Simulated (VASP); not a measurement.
Here is the system:

```
HgTe
1.0
    0.04990     3.32690     3.32690
    3.32690     0.04990     3.32690
    3.37681     3.37681     0.00000
Hg Te
1 1
Direct
  0.00291   0.00291   0.99709
  0.24709   0.24709   0.25291
```

These are PBE GGA, VASP's PBE PAW potentials (set 64) (plane waves; VASP) values and carry that method's errors. Numerical set-up: 480 eV cut-off, 10×10×10 Γ-centred mesh, first-order Methfessel-Paxton smearing of 0.10 eV, potentials Hg Te.

Unless said otherwise, spin-orbit coupling is left out, though it shifts the bands of the heavy elements here.

Problem. What does the run give for the energy per atom (σ→0), band gap (on the k-mesh) with the smallest direct gap where there is one?

Solution. 
```yaml
band gap (on the k-mesh): 0.06 eV
smallest direct gap (on the k-mesh): 0.06 eV
energy per atom (σ→0): -1.824 eV/atom
```

The absolute energy has meaning only against runs of the same code, potentials and settings.

The compound is HgTe in the zinc blende structure. This cell was strained or had an atom moved on purpose. Symmetry was kept, so distortions that lower it aren't found.
